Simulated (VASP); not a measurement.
# Sr3La (Pm-3m) in VASP: single point with r2SCAN

Aim: the single point of Sr3La with r2SCAN.

Program: VASP 6.6.1. These are calculated values, not measurements. Logs are shortened: lines on timing, memory, paths and dates and some standing lists are left out, and cuts for length are marked.

## 1. The cell of the first run

Symmetry: Pm-3m, No. 221, cubic system. The conventional cell has a = 5.852 Å, b = 5.852 Å, c = 5.852 Å, α = 90.00°, β = 90.00°, γ = 90.00°. Within 5.4 Å of La (site symmetry m-3m) lie 12 Sr at 4.14 Å. Sr (site symmetry 4/mmm) has 4 La at 4.14 Å and 8 Sr at 4.14 Å within 5.4 Å.

## 2. Single point, r2SCAN

File POSCAR:

```
Sr3La
1.0
    5.8523464886      0.0000000000      0.0000000000
    0.0000000000      5.8523464886      0.0000000000
    0.0000000000      0.0000000000      5.8523464886
La Sr
1 3
Direct
    0.0000000000      0.0000000000      0.0000000000
    0.0000000000      0.5000000000      0.5000000000
    0.5000000000      0.0000000000      0.5000000000
    0.5000000000      0.5000000000      0.0000000000
```

File INCAR.step1:

```
  PREC = Accurate
  ENCUT = 520
  ISMEAR = -1
  SIGMA = 0.05
  LREAL = False
  LASPH = True
  NELM = 100
  NBANDS = 28
  GGA = PE
  ALGO = Normal
  EDIFF = 1E-4
  LWAVE = True
  LCHARG = False
```

File INCAR.step2:

```
  PREC = Accurate
  ENCUT = 520
  EDIFF = 1E-6
  ISMEAR = -1
  SIGMA = 0.05
  LREAL = False
  LASPH = True
  NELM = 100
  ALGO = Normal
  ISIF = 2
  LWAVE = False
  LCHARG = True
  METAGGA = R2SCAN
  LMIXTAU = True
  LELF = True
  LVHAR = True
  NBANDS = 28
  ISTART = 1
```

File KPOINTS:

```
Automatic mesh
0
Gamma
  8 8 8
```

Potentials or basis: VASP PAW PBE potentials, release 64 (La, Sr_sv).

Command:

```bash
> cat potpaw_PBE.64/La/POTCAR potpaw_PBE.64/Sr_sv/POTCAR > POTCAR
> cp INCAR.step1 INCAR
> mpirun -np 1 vasp_std > vasp.out
> cp INCAR.step2 INCAR
> mpirun -np 1 vasp_std > vasp.out
```

OUTCAR:

```text
PREC = Accurate
   ENCUT = 520
   EDIFF = 1E-6
   ISMEAR = -1
   LREAL = False
   LASPH = True
   NELM = 100
   ISIF = 2
   METAGGA = R2SCAN
   ISTART = 1

 ion  position               nearest neighbor table
   1  0.000  0.000  0.000-   2 4.14   3 4.14   4 4.14   2 4.14   3 4.14   2 4.14   4 4.14   2 4.14
                             3 4.14   4 4.14   3 4.14   4 4.14
   2  0.000  0.500  0.500-   1 4.14   3 4.14   4 4.14   1 4.14   4 4.14   1 4.14   3 4.14   1 4.14
                             3 4.14   4 4.14   4 4.14   3 4.14
   3  0.500  0.000  0.500-   1 4.14   2 4.14   4 4.14   1 4.14   4 4.14   2 4.14   4 4.14   4 4.14
                             1 4.14   2 4.14   1 4.14   2 4.14
   4  0.500  0.500  0.000-   1 4.14   2 4.14   3 4.14   2 4.14   3 4.14   1 4.14   3 4.14   3 4.14
                             1 4.14   2 4.14   2 4.14   1 4.14

  LATTYP: Found a simple cubic cell.
 ALAT       =     5.8523464886

  Lattice vectors:

 A1 = (   5.8523464886,   0.0000000000,   0.0000000000)
 A2 = (   0.0000000000,   5.8523464886,   0.0000000000)
 A3 = (   0.0000000000,   0.0000000000,   5.8523464886)

Analysis of symmetry for initial positions (statically):
=====================================================================
 Subroutine PRICEL returns:
 Original cell was already a primitive cell.

 Routine SETGRP: Setting up the symmetry group for a
 simple cubic supercell.

 Subroutine GETGRP returns: Found 48 space group operations
 (whereof 48 operations were pure point group operations)
 out of a pool of 48 trial point group operations.

The static configuration has the point symmetry O_h .

Analysis of symmetry for dynamics (positions and initial velocities):
=====================================================================
 Subroutine PRICEL returns:
 Original cell was already a primitive cell.

 Routine SETGRP: Setting up the symmetry group for a
 simple cubic supercell.

 Subroutine GETGRP returns: Found 48 space group operations
 (whereof 48 operations were pure point group operations)
 out of a pool of 48 trial point group operations.

The dynamic configuration has the point symmetry O_h .

 Subroutine INISYM returns: Found 48 space group operations
 (whereof 48 operations are pure point group operations),
 and found     1 'primitive' translations

----------------------------------------------------------------------------------------

                                     Primitive cell

  volume of cell :     200.4426

  direct lattice vectors                    reciprocal lattice vectors
     5.852346489  0.000000000  0.000000000     0.170871633  0.000000000  0.000000000
[... 93 lines left out ...]
   NSW    =      0    number of steps for IOM
   IBRION =     -1    ionic relax: 0-MD 1-quasi-New 2-CG
   NFREE  =      0    steps in history (QN), initial steepest desc. (CG)
   ISIF   =      2    stress and relaxation
   ISYM   =      2    0-nonsym 1-usesym 2-fastsym
   POTIM  = 0.5000    time-step for ionic-motion
   TEBEG  =    0.0;   TEEND  =   0.0 temperature during run
   PSTRESS=    0.0 pullay stress
   NELECT =      41.0000    total number of electrons
   NUPDOWN=      -1.0000    fix difference up-down
   EMIN   =  10.00;   EMAX   =-10.00  energy-range for DOS
   EFERMI =   0.00;   METHOD = LEGACY
   ISMEAR =    -1;   SIGMA  =   0.05  broadening in eV -4-tet -1-fermi 0-gaus
   EFERMI_NEDOS =   21; number of points for ismear=-14 and -15
   IALGO  =     38    algorithm
   IMIX   =      4    mixing-type and parameters
     AMIX     =   0.40;   BMIX     =  1.00
     AMIX_MAG =   1.60;   BMIX_MAG =  1.00
  volume/ion in A,a.u.               =      50.11       338.16
  Fermi-wavevector in a.u.,A,eV,Ry     =   0.964583  1.822797 12.659127  0.930420
  Thomas-Fermi vector in A             =   2.094226
   LORBIT       =      0    0 simple, 1 ext, 2 COOP (PROOUT), +10 PAW based schemes
   METAGGA = R2SCAN    functional components
   LHFCALC =     F    Hartree Fock is set to
   AEXX    =    0.0000 exact exchange contribution
   IVDW    =     0    specifies the selected vdW correction
   LEPSILON=     F    determine dielectric tensor
   LRPA    =     F    only Hartree local field effects (RPA)
 non-spin polarized calculation
  energy-cutoff  :      520.00
  volume of cell :      200.44
 maximum number of plane-waves:      5449
 NGX is ok and might be reduce to    48
   NGX = 21   NGY = 21   NGZ = 21

 number of electron      41.0000001 magnetization

 Free energy of the ion-electron system (eV)
  ---------------------------------------------------
  ext. energy  EPLUGINS =         0.00000000
  ---------------------------------------------------
  free energy    TOTEN  =       -74.33257693 eV

  energy without entropy =      -74.25915881  energy(sigma->0) =      -74.29586787

 E-fermi :   2.8005     XC(G=0):  -8.3192

 val. band max:        2.7874516264   @ k =   0.2500   0.1250   0.1250
 cond. band min:       2.8122248509   @ k =   0.2500   0.2500   0.0000
 fundamental gap:      0.0247732245
 Fermi energy:         2.8005204873

 k-point     1 :       0.0000    0.0000    0.0000
  band No.  band energies     occupation
      1     -34.8523      2.00000
      2     -34.8286      2.00000
      3     -34.8286      2.00000
      4     -32.2133      2.00000
      5     -16.3386      2.00000
      6     -16.3386      2.00000
[... 733 lines left out ...]
     27       3.9061      0.00000
     28       3.9173      0.00000

 [... further k-points ...]

------------------------ aborting loop because EDIFF is reached ----------------------------------------

  FORCE on cell =-STRESS in cart. coord.  units (eV):
  Direction    XX          YY          ZZ          XY          YZ          ZX
  --------------------------------------------------------------------------------------
  -------------------------------------------------------------------------------------
  Total        0.4127692      0.4127692      0.4127692      0.0000000     -0.0000000      0.0000000
  in kB        3.2993457      3.2993457      3.2993457      0.0000000     -0.0000000      0.0000000
  external PRESSURE =       3.2993457 kB  Pullay stress =       0.0000000 kB

 VOLUME and BASIS-vectors are now :
 -----------------------------------------------------------------------------
  energy-cutoff  :      520.00
  volume of cell :      200.44
      direct lattice vectors                 reciprocal lattice vectors
     5.852346489  0.000000000  0.000000000     0.170871633  0.000000000  0.000000000
     0.000000000  5.852346489  0.000000000     0.000000000  0.170871633  0.000000000
     0.000000000  0.000000000  5.852346489     0.000000000  0.000000000  0.170871633

 POSITION                                       TOTAL-FORCE (eV/Angst)
 -----------------------------------------------------------------------------------
      0.00000      0.00000      0.00000         0.000000      0.000000      0.000000
      0.00000      2.92617      2.92617         0.000000      0.000000      0.000000
      2.92617      0.00000      2.92617         0.000000      0.000000      0.000000
      2.92617      2.92617      0.00000         0.000000      0.000000      0.000000
 -----------------------------------------------------------------------------------
    total drift:                               -0.000000      0.000000      0.000000

  FREE ENERGIE OF THE ION-ELECTRON SYSTEM (eV)
  ---------------------------------------------------
  free  energy   TOTEN  =       -74.3325769349 eV

  energy  without entropy=      -74.2591588114  energy(sigma->0) =      -74.29586787
```

OUTCAR.step1:

```text
PREC = Accurate
   ENCUT = 520
   ISMEAR = -1
   LREAL = False
   LASPH = True
   NELM = 100
[... 975 lines left out ...]
      0.00000      2.92617      2.92617         0.000000      0.000000      0.000000
      2.92617      0.00000      2.92617         0.000000      0.000000      0.000000
      2.92617      2.92617      0.00000         0.000000      0.000000      0.000000
 -----------------------------------------------------------------------------------
    total drift:                                0.000000     -0.000000     -0.000000

  FREE ENERGIE OF THE ION-ELECTRON SYSTEM (eV)
  ---------------------------------------------------
  free  energy   TOTEN  =        -9.1592898807 eV

  energy  without entropy=       -9.0809016282  energy(sigma->0) =       -9.12009575
```

Wall time 9.5 min (1 thread of Intel Xeon 6975P-C (Granite Rapids), shared host); peak memory 0.5 GiB.

Results:

```
Free energy            : -74.3326 eV
Pressure               : 0.3 GPa
Band gap on the k mesh : zero (an odd number of electrons rules out a gap without spin polarisation)
```

Caveat: the PAW data sets were made with another functional, which shifts forces and pressure a little; spin-orbit coupling is left out, which moves the levels of the heavy elements.
